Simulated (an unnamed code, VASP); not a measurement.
**AlN in two plane-wave programs**

Aim: how closely do two programs agree when they are given the same cell, functional and k mesh? Of the first pair: The cell is taken from a series of runs on this material, whose earlier steps may have relaxed, scaled, displaced or heated it; both programs get it as it stands.

Method: plane waves, with VASP 6.6.1 beside it; PBEsol, in the unnamed code.

## (1) The structure

It takes space group Fm-3m (No. 225, cubic). Conventional cell: a = 4.045 Å, b = 4.045 Å, c = 4.045 Å, α = 90.00°, β = 90.00°, γ = 90.00°. Nearest to Al lie 6 N at 2.02 Å. Nearest to N lie 6 Al at 2.02 Å. Farther neighbours and most contacts between anions are not listed.

Coordinates:

```cif
data_structure
_symmetry_space_group_name_H-M 'P 1'
_symmetry_Int_Tables_number 1
_cell_length_a 2.8599
_cell_length_b 2.8599
_cell_length_c 2.8599
_cell_angle_alpha 60.000
_cell_angle_beta 60.000
_cell_angle_gamma 60.000
_cell_volume 16.54
loop_
_atom_site_label
_atom_site_type_symbol
_atom_site_fract_x
_atom_site_fract_y
_atom_site_fract_z
_atom_site_occupancy
Al1 Al 0.00000 0.00000 0.00000 1
N2 N 0.50000 0.50000 0.50000 1
```

## (2) VASP: relaxation of cell and atoms, PBEsol

The relaxed volume is the usual yardstick between codes: in a stiff, nearly cubic crystal its relative difference is about their pressure difference at one cell divided by the bulk modulus.

Lines of VASP's logs that name or quote its potential files are left out.

The input, INCAR:

```
SYSTEM = AlN
PREC = Accurate
ENCUT = 600
EDIFF = 1E-07
NELM = 120
ISMEAR = -1
SIGMA = 0.02
LREAL = .FALSE.
ALGO = Normal
GGA = PS
NBANDS = 10
LORBIT = 11
LWAVE = .FALSE.
LCHARG = .FALSE.
ISIF = 3
IBRION = 2
NSW = 80
EDIFFG = -0.005
LASPH = .TRUE.
GGA_COMPAT = .FALSE.
NELMIN = 4
EFERMI = MIDGAP
```

The input, POSCAR:

```
AlN
1.0
    0.0000000000      2.0222552056      2.0222552056
    2.0222552056      0.0000000000      2.0222552056
    2.0222552056      2.0222552056      0.0000000000
Al N
1 1
Direct
    0.0000000000      0.0000000000      0.0000000000
    0.5000000000      0.5000000000      0.5000000000
```

The input, KPOINTS:

```
Automatic mesh
0
Gamma
12 12 12
0 0 0
```

Potentials, in the order of the species: Al and N (PBE family, release 64).

The run is started by

```bash
$ mpirun -np 1 vasp_std
```

Numbers of over 12 decimals in the logs are rounded to 6 here.

Output:

```text
[banner, memory and clock lines left out]
running    1 mpi-ranks, on    1 nodes
 distrk:  each k-point on    1 cores,    1 groups
 distr:  one band on    1 cores,    1 groups

 POSCAR found type information on POSCAR AlN
 POSCAR found :  2 types and       2 ions
|                                                                             |
|               ----> ADVICE to this user running VASP <----                  |
|                                                                             |
|     You enforced a specific xc type in the INCAR file but a different       |
|     [... a line on the potential file left out ...]
|     I HOPE YOU KNOW WHAT YOU ARE DOING!                                     |
|                                                                             |

 LDA part: xc-table for (Slater+PW92), standard interpolation
 POSCAR, INCAR and KPOINTS ok, starting setup
 FFT: planning ... GRIDC
 FFT: planning ... GRID_SOFT
 FFT: planning ... GRID
 WAVECAR not read
 entering main loop
       N       E                     dE             d eps       ncg     rms          rms(c)
DAV:   1     0.141993319715E+02    0.14199E+02   -0.44893E+03  1464   0.780E+02
DAV:   2    -0.162011479333E+02   -0.30400E+02   -0.29157E+02  1794   0.167E+02
DAV:   3    -0.170612633695E+02   -0.86012E+00   -0.85827E+00  1726   0.269E+01
DAV:   4    -0.170649676055E+02   -0.37042E-02   -0.37039E-02  1696   0.179E+00
DAV:   5    -0.170649979945E+02   -0.30389E-04   -0.30388E-04  1672   0.156E-01    0.727E+00
DAV:   6    -0.154913757807E+02    0.15736E+01   -0.69623E+00  1664   0.157E+01    0.272E+00
DAV:   7    -0.154642595072E+02    0.27116E-01   -0.15405E-01  1640   0.307E+00    0.172E+00
DAV:   8    -0.154510118797E+02    0.13248E-01   -0.13012E-02  1484   0.123E+00    0.320E-01
DAV:   9    -0.154507822002E+02    0.22968E-03   -0.10772E-03  1744   0.223E-01    0.152E-01
DAV:  10    -0.154508037959E+02   -0.21596E-04   -0.57382E-05  1650   0.602E-02    0.335E-02
DAV:  11    -0.154508009179E+02    0.28780E-05   -0.78816E-06  1688   0.185E-02    0.563E-03
DAV:  12    -0.154508007339E+02    0.18397E-06   -0.31492E-07  1478   0.521E-03    0.101E-03
DAV:  13    -0.154508007233E+02    0.10577E-07   -0.31984E-09   838   0.481E-04
   1 F= -.15450801E+02 E0= -.15450801E+02  d E =-.154508E+02
 curvature:   0.00 expect dE= 0.000E+00 dE for cont linesearch  0.000E+00
 trial: gam= 0.00000 g(F)=  0.264E-60 g(S)=  0.898E-05 ort = 0.000E+00 (trialstep = 0.100E+01)
 search vector abs. value=  0.898E-05
 bond charge predicted
       N       E                     dE             d eps       ncg     rms          rms(c)
DAV:   1    -0.154508138573E+02   -0.13123E-04   -0.32997E-04  1480   0.144E-01    0.255E-02
DAV:   2    -0.154508015693E+02    0.12288E-04   -0.57192E-05  1538   0.496E-02    0.609E-03
DAV:   3    -0.154508013168E+02    0.25250E-06   -0.18059E-06  1552   0.117E-02    0.196E-03
DAV:   4    -0.154508012137E+02    0.10305E-06   -0.47911E-08   760   0.176E-03    0.904E-04
DAV:   5    -0.154508012105E+02    0.31999E-08   -0.86870E-09   756   0.782E-04
   2 F= -.15450801E+02 E0= -.15450801E+02  d E =-.487216E-06
 trial-energy change:   -0.000000  1 .order   -0.000000   -0.000009    0.000009
 step:   0.5085(harm=  0.5085)  dis= 0.00000  next Energy=   -15.450803 (dE=-0.228E-05)
 bond charge predicted
       N       E                     dE             d eps       ncg     rms          rms(c)
DAV:   1    -0.154508065208E+02   -0.53071E-05   -0.79848E-05  1478   0.707E-02    0.127E-02
DAV:   2    -0.154508031942E+02    0.33267E-05   -0.13928E-05  1544   0.245E-02    0.314E-03
DAV:   3    -0.154508031917E+02    0.24723E-08   -0.43739E-07  1452   0.577E-03    0.986E-04
DAV:   4    -0.154508031904E+02    0.13070E-08   -0.12086E-08   744   0.899E-04
   3 F= -.15450803E+02 E0= -.15450803E+02  d E =-.246705E-05
 curvature:  -0.25 expect dE=-0.328E-09 dE for cont linesearch -0.328E-09
 trial: gam= 0.00000 g(F)=  0.366E-60 g(S)=  0.129E-08 ort =-0.108E-06 (trialstep = 0.902E+00)
 search vector abs. value=  0.139E-08
 reached required accuracy - stopping structural energy minimisation
```

OUTCAR, selected parts (step 2):

```text
ion  position               nearest neighbor table
   1  0.000  0.000  0.000-   2 2.02   2 2.02   2 2.02   2 2.02   2 2.02   2 2.02
   2  0.500  0.500  0.500-   1 2.02   1 2.02   1 2.02   1 2.02   1 2.02   1 2.02

  LATTYP: Found a face centered cubic cell.
 ALAT       =     4.0445104112

 Subroutine GETGRP returns: Found 48 space group operations
 (whereof 48 operations were pure point group operations)

The static configuration has the point symmetry O_h .

 Found     72 irreducible k-points:

   k-points           NKPTS =     72   k-points in BZ     NKDIM =     72   number of bands    NBANDS=     10

   dimension x,y,z NGX =    24 NGY =   24 NGZ =   24
   dimension x,y,z NGXF=    48 NGYF=   48 NGZF=   48

   ENCUT  =  600.0 eV  44.10 Ry    6.64 a.u.   5.71  5.71  5.71*2*pi/ulx,y,z

   NELECT =       8.0000    total number of electrons

 k-points in reciprocal lattice and weights: Automatic mesh
   0.00000000  0.00000000  0.00000000       0.001
   0.08333333  0.00000000  0.00000000       0.005
   0.16666667  0.00000000  0.00000000       0.005
   0.25000000  0.00000000  0.00000000       0.005
   0.33333333  0.00000000  0.00000000       0.005
   0.41666667  0.00000000  0.00000000       0.005
   0.50000000  0.00000000  0.00000000       0.002
   0.08333333  0.08333333  0.00000000       0.003
   0.16666667  0.08333333  0.00000000       0.014
[...]
-0.33333333  0.50000000  0.16666667       0.007
  -0.25000000  0.50000000  0.25000000       0.003

 average (electrostatic) potential at core
       1 -68.8515       2 -57.0053

 E-fermi :  12.1551

 k-point     1 :       0.0000    0.0000    0.0000
  band No.  band energies     occupation
      1      -7.6663      2.00000
      2       9.8801      2.00000
      3       9.8801      2.00000
      4       9.8801      2.00000
      5      15.5430      0.00000
      6      21.9043      0.00000
      7      21.9043      0.00000
      8      21.9043      0.00000
      9      26.9821      0.00000
    ...

 k-point     2 :       0.0833    0.0000    0.0000
  band No.  band energies     occupation
      1      -7.5227      2.00000
      2       9.1426      2.00000
      3       9.7925      2.00000
      4       9.7925      2.00000
      5      16.0078      0.00000
      6      21.1998      0.00000
      7      22.1243      0.00000
      8      22.1243      0.00000
      9      26.2599      0.00000
    ...

 k-point     3 :       0.1667    0.0000    0.0000
  band No.  band energies     occupation
      1      -7.1003      2.00000
      2       7.4747      2.00000
      3       9.5663      2.00000
      4       9.5663      2.00000
      5      16.6837      0.00000
      6      20.5034      0.00000
      7      22.4522      0.00000
      8      22.4522      0.00000
      9      25.3375      0.00000
    ...

  Total        0.0001335      0.0001335      0.0001335     -0.0000000     -0.0000000      0.0000000
  in kB        0.0129333      0.0129333      0.0129333     -0.0000000     -0.0000000      0.0000000
  external PRESSURE =       0.0129333 kB  Pullay stress =       0.0000000 kB

  energy-cutoff  :      600.00
  volume of cell :       16.53
      direct lattice vectors                 reciprocal lattice vectors
    -0.000000000  2.021978889  2.021978889    -0.247282503  0.247282503  0.247282503
     2.021978889  0.000000000  2.021978889     0.247282503 -0.247282503  0.247282503
     2.021978889  2.021978889  0.000000000     0.247282503  0.247282503 -0.247282503

 POSITION                                       TOTAL-FORCE (eV/Angst)
 -----------------------------------------------------------------------------------
      0.00000      0.00000      0.00000        -0.000000      0.000000      0.000000
      2.02198      2.02198      2.02198         0.000000     -0.000000     -0.000000
 -----------------------------------------------------------------------------------
    total drift:                               -0.000000     -0.000000      0.000000

  FREE ENERGIE OF THE ION-ELECTRON SYSTEM (eV)
  ---------------------------------------------------
  free  energy   TOTEN  =       -15.4508031904 eV

  energy  without entropy=      -15.4508031904  energy(sigma->0) =      -15.45080319

 reached required accuracy - stopping structural energy minimisation

 total charge
# of ion       s       p       d       tot
------------------------------------------
    1        0.319   0.408   0.000   0.727
    2        1.210   2.633   0.000   3.843
--------------------------------------------------
tot          1.529   3.041   0.000   4.570

[... 3 further parts left out ...]
```

## (3) the unnamed code: relaxation of cell and atoms, PBEsol

The unnamed code runs on its PAW soft_1 files.

The same cell, functional, mesh and smearing now go to the unnamed code.

The input, input.yaml:

```yaml
crystal:
  lattice:
    - [0.0, 2.0222552056, 2.0222552056]
    - [2.0222552056, 0.0, 2.0222552056]
    - [2.0222552056, 2.0222552056, 0.0]
  atoms:
    - { symbol: Al, position: [0.0, 0.0, 0.0] }
    - { symbol: "N", position: [0.5, 0.5, 0.5] }
kpoints:
  mp_grid: { grid: [12, 12, 12] }
scf:
  occupations: { method: fermi_dirac, width: 0.02 }
hamiltonian:
  xc: pbesol
  pseudopotentials: { kind: paw, paw: { folder: soft_1 }, xc_functional: pbe }
basis:
  ecutwfc: 600
output:
  forces: true
  stress: true
relax:
  f_tol: 0.005
  max_steps: 70
  cell: { stress_tol: 0.02, p_target: 0 }
```

The run is started by

```bash
$ dft run input.yaml --threads 4 --pin off --max-ram 10240MiB --backend cpu --events-out ev --progress --plain --runs-dir out
```

Output:

```text
Engine: dft, aarch64-unknown-linux-gnu
Pseudopotentials: kind: paw
Pseudopotential: Al, paw, valence charge 3, recommended cutoff 420 eV (normal), soft_1/Al.paw
Pseudopotential: N, paw, valence charge 5, recommended cutoff 420 eV (normal), soft_1/N.paw
Functional definition: PBEsol
  exchange = pbesol_x
  correlation = pbesol_c
Crystal: 2 atoms, lattice volume = 16.540 Å³
Basis set: ecut = 600 eV, 537 PW (Γ), exchange–correlation on 48×48×48 points (8 copies of the dense FFT grid, shifted against one another)
Bands: 8, of which v1, the nominal top of the filled ones, is band 4 counted from 1 (3 counted from 0)
Symmetry: 48 space group operations
Space group: Fm-3m (ITA 225), of the structure as read, at distance tolerance 2.5e-5 Å
k-points: 72 of 1728
Non-local potential: Al, projectors of the file, l = 0: 2, l = 1: 2, l = 2: 1
Non-local potential: N, projectors of the file, l = 0: 2, l = 1: 2, l = 2: 1
PAW form: soft (Blöchl's): semilocal exchange-correlation on the pseudo side does not see the compensation charge
PAW frozen core: Al, regenerated for the run's functional, and the local potential with it (the file was generated under x = pbe(κ = 0.804, μ = 0.219515), c = pbe(β = 0.066725))
PAW frozen core: N, regenerated for the run's functional, and the local potential with it (the file was generated under x = pbe(κ = 0.804, μ = 0.219515), c = pbe(β = 0.066725))
PAW one-centre angular grid: Al, 110 points (default); XC on 64 Gauss nodes
PAW one-centre angular grid: N, 110 points (default); XC on 64 Gauss nodes
Initial density: superposition of atomic densities (chi_scale 0.1, normalization cell, long waves kept (reshape's long-wave potential 0.00 eV rms))
Initial wavefunctions: pseudopotential atomic-orbital guess
Functional: x = pbesol(κ = 0.804, μ = 0.123457), c = pbesol(β = 0.046)
SCF iter   1: F=—  HF=-906.725073 eV  |F-HF|=—  |Δ(HF+E_count)|=         —  Δρ=1.24e-1  dr2=2.88e0  ethr=3.10e-3  ⟨swp⟩=4.4  Hψ=3924  notcnv=0
preconditioner: auto → none  [insulator: Δε(μ)=6.451 eV  Ē_g=17.523 eV  σ=0.020 eV  W_gap=1.00  n_scr=0 (ndim 8)  ℏωp=25.8 eV  f_vac=0.000  D(μ)=0.00/eV (n_scr^D=0)  ε∞_Penn≈3.2]
SCF iter   2: F=—  HF=-905.868055 eV  |F-HF|=—  |Δ(HF+E_count)|=   8.57e-1  Δρ=6.08e-2  dr2=3.17e-1  ethr=3.10e-3  ⟨swp⟩=2.8  Hψ=1829  notcnv=0
SCF iter   3: F=—  HF=-905.771900 eV  |F-HF|=—  |Δ(HF+E_count)|=   9.62e-2  Δρ=2.03e-2  dr2=3.31e-2  ethr=3.10e-3  ⟨swp⟩=2.4  Hψ=1155  notcnv=0
SCF iter   4: F=—  HF=-905.759626 eV  |F-HF|=—  |Δ(HF+E_count)|=   1.23e-2  Δρ=7.37e-4  dr2=5.19e-5  ethr=4.13e-4  ⟨swp⟩=2.0  Hψ=880  notcnv=0
SCF iter   5: F=—  HF=-905.759627 eV  |F-HF|=—  |Δ(HF+E_count)|=   9.11e-7  Δρ=1.25e-4  dr2=9.54e-7  ethr=6.48e-7  ⟨swp⟩=2.0  Hψ=855  notcnv=0
SCF iter   6: F=-905.759627 eV  HF=-905.759627 eV  |F-HF|=7.68e-10  |Δ(HF+E_count)|=   3.51e-8  Δρ=5.95e-6  dr2=2.35e-9  ethr=1.25e-9  ⟨swp⟩=4.0  Hψ=1685  notcnv=0
SCF 1 converged in 6 iterations: F = -905.759627 eV  dr2 = 2.35e-9
  greatest PAW one-centre occupation: 0.784 electrons in one spin orbital (limit 2), on the N atom at site 1 (counted from 0), in its partial waves of l = 0
relax step   1: F+E_penalty+E_count = -905.75962713 eV  Δ(F+E_penalty+E_count) = +0.000e0 eV  max|allowed force component| = 2.958e-30 eV/Å  Δτ_max = 0.0000 Å  P = +0.003 GPa  Ω = 16.540 Å³  (6 SCF iters, dr2 threshold 1.00e-7 eV, accepted)
Initial density: handed on by an earlier stage of this run
Initial wavefunctions: pseudopotential atomic-orbital guess (no wavefunctions were taken with the density)
iter 1 solved again at ethr=1.71e-8 eV; its pass at ethr=3.10e-3 eV (dr2=1.37e-6 eV) is discarded
SCF iter   1: F=—  HF=-905.759631 eV  |F-HF|=—  |Δ(HF+E_count)|=         —  Δρ=5.95e-6  dr2=2.35e-9  ethr=1.71e-8  ⟨swp⟩=3.4  Hψ=5796  notcnv=0
preconditioner: auto → none  [insulator: Δε(μ)=4.550 eV  Ē_g=16.730 eV  σ=0.020 eV  W_gap=1.00  n_scr=0 (ndim 8)  ℏωp=25.8 eV  f_vac=0.000  D(μ)=0.00/eV (n_scr^D=0)  ε∞_Penn≈3.4]
SCF iter   2: F=—  HF=-905.759627 eV  |F-HF|=—  |Δ(HF+E_count)|=   3.58e-6  Δρ=2.81e-6  dr2=5.58e-10  ethr=2.94e-11  ⟨swp⟩=2.3  Hψ=817  notcnv=0
SCF iter   3: F=—  HF=-905.759627 eV  |F-HF|=—  |Δ(HF+E_count)|=  2.70e-10  Δρ=6.45e-7  dr2=5.17e-11  ethr=6.98e-12  ⟨swp⟩=2.0  Hψ=828  notcnv=0
SCF iter   4: F=-905.759627 eV  HF=-905.759627 eV  |F-HF|=3.41e-13  |Δ(HF+E_count)|=  1.40e-11  Δρ=7.62e-8  dr2=5.13e-13  ethr=1.00e-12  ⟨swp⟩=3.2  Hψ=2249  notcnv=0
SCF 2 converged in 4 iterations: F = -905.759627 eV  dr2 = 5.13e-13
relax step   2: F+E_penalty+E_count = -905.75962713 eV  Δ(F+E_penalty+E_count) = -1.174e-10 eV  max|allowed force component| = 3.632e-30 eV/Å  Δτ_max = 0.0000 Å  P = +0.003 GPa  Ω = 16.540 Å³  stress off target by 3.38e-3 GPa  SCF on the basis re-selected at this cell (its energy is not comparable with the rows above)  (4 SCF iters)
basis re-selected at this cell: Δ(F+E_penalty+E_count) = -1.174e-10 eV, ΔP = -0.000 GPa vs the last step (what re-selecting the basis moved, of the pressure what is left beyond the Pulay correction that the steps carried, after the strain that the cell walked since its last selection, with what the two solves' SCF thresholds leave and, on support functions, any second-order correction that the steps lacked; it is no  [...]
SCF converged after 4 iterations
Free energy (F): -905.759627 eV
Harris-Foulkes:  -905.759627 eV  (|F-HF|=3.41e-13)
Internal energy: -905.759627 eV  (E = F + TS)
E sigma→0 (E₀):  -905.759627 eV
Fermi energy:    13.399154 eV
--- Per-component energies (eV) ---
  E_band       = 37.946087
  E_kinetic    = 159.596166
  E_local      = -154.778776  (includes V_loc(G=0)·N_el)
  E_nonlocal   = 43.716804
  E_hartree    = 60.910666
  E_xc         = -99.471429
  E_vxc        = -108.549751  (∫ρ·V_xc dr)
  E_paw        = -580.085014  (= ΣΔE_a)
  E_vpaw       = -23.859691  (= ΣTr[D̂ρ^β])
  E_aug_tail   = 0.000012  (compensation charges beyond the density's cutoff)
  E_ewald      = -335.695294
  E_core_change = 0.047238  (= ΣΔE_core)
  E_smearing   = -0.000000  (= −TS)
  E_closure    = 0.000000  (closes the sum)
  Σ components = -905.759627   (vs F -905.759627, Δ=0.00e0)
--- Forces (eV/Å), atoms counted from 1 ---
  atom   1  Al    -0.00000000    -0.00000000    -0.00000000
  atom   2  N      0.00000000     0.00000000     0.00000000
  max |Σ_I F_I| component: 6.41e-30 eV/Å
--- Stress (GPa, compression-positive) ---
        0.003376       0.000000       0.000000
        0.000000       0.003376       0.000000
        0.000000       0.000000       0.003376
  P = ⅓ Tr σ = 0.0034 GPa (0.034 kbar)
--- Relaxed structure (1 steps of the walk, 1 accepted, 1 SCFs on fresh bases) ---
  F+E_penalty+E_count = -905.75962713 eV   max|allowed force component| = 3.632e-30 eV/Å   (the final SCF, on the basis selected at the relaxed cell)
  cell:  # Å, volume = 16.5401 Å³
    - [0.0, 2.0222552056, 2.0222552056]
    - [2.0222552056, 0.0, 2.0222552056]
    - [2.0222552056, 2.0222552056, 0.0]
  atoms:
    - { symbol: Al, position: [0.0, 0.0, 0.0] }
    - { symbol: N, position: [0.5, 0.5, 0.5] }
```

Together with a second run for the bands (not shown), it took 1.5 s on 4 threads of Arm Neoverse V1, shared host.

In the SCF lines HF is the Harris–Foulkes energy and dr2 the Hartree energy of the density residual, in eV; the loop may stop once dr2 is under the threshold and the program's other checks hold. Hψ counts applications of the Hamiltonian.

## (4) Comparison

Known differences besides the potentials themselves: the unnamed code makes its cores anew for this functional, VASP keeps those of its PBE data sets; the unnamed code adds a Pulay correction to the stress that steers its cell, VASP none. Total energies have different zeros and are not compared.

Compared:

| quantity | unnamed code | VASP | difference |
| --- | --- | --- | --- |
| volume (Å³) | 16.54 | 16.53 | +0.04 % |
| edge a after relaxation, in the typed setting (Å) | 2.860 | 2.860 | +0.01 % |

## (5) the unnamed code: relaxation, PBEsol

This run makes the geometry at which the two programs are then compared.

The structure compared here is the end of the unnamed-code relaxation.

input.yaml, as its differences from that of step 3:

```diff
@@ -20,2 +20,6 @@
   stress: true
+  write_density: true
+  write_potential: true
+  elf: true
+  volumetric_format: npy
 relax:
@@ -23,2 +27,2 @@
   max_steps: 70
-  cell: { stress_tol: 0.02, p_target: 0 }
+  cell: { stress_tol: 0.02, p_target: 5 }
```

Output:

```text
[...]
Crystal: 2 atoms, lattice volume = 16.540 Å³
Basis set: ecut = 600 eV, 537 PW (Γ), exchange–correlation on 48×48×48 points (8 copies of the dense FFT grid, shifted against one another)
Bands: 8, of which v1, the nominal top of the filled ones, is band 4 counted from 1 (3 counted from 0)
Symmetry: 48 space group operations
[...]
k-points: 72 of 1728
[...]
P = ⅓ Tr σ = 4.9981 GPa (49.981 kbar)
--- Band table (eV; the first three rows and the last of 72) ---
[...]
--- Relaxed structure (4 steps of the walk, 4 accepted, 1 SCFs on fresh bases) ---
[...]
cell:  # Å, volume = 16.2391 Å³
    - [0, 2.009915, 2.009915]
    - [2.009915, 0, 2.009915]
    - [2.009915, 2.009915, 0]
  atoms:
    - { symbol: Al, position: [0, 0, 0] }
    - { symbol: N, position: [0.500000, 0.500000, 0.500000] }
[key lines of the parts left out:]
SCF converged after 4 iterations
Free energy (F): -905.754998 eV
Fermi energy:    13.751154 eV
```

Together with a second run for the bands (not shown), it took 2.3 s on 4 threads of Arm Neoverse V1, shared host.

(Part 1 of 2 ends here.)

[Lines on the potential files, build, host, timing and source positions are cut from VASP's logs without a mark.]

[Logs are printed without paths, hosts, clocks, repeated set-up lines and the standing remarks that a program may print on its own settings, such as how far it seeks lower states.]

[Hosts, paths, dates, database ids (printed as entryN), source tags and the programs' standing remarks are cut or masked in the printed files.]

[VASP runs that did not converge can be left out without a line of their own.]
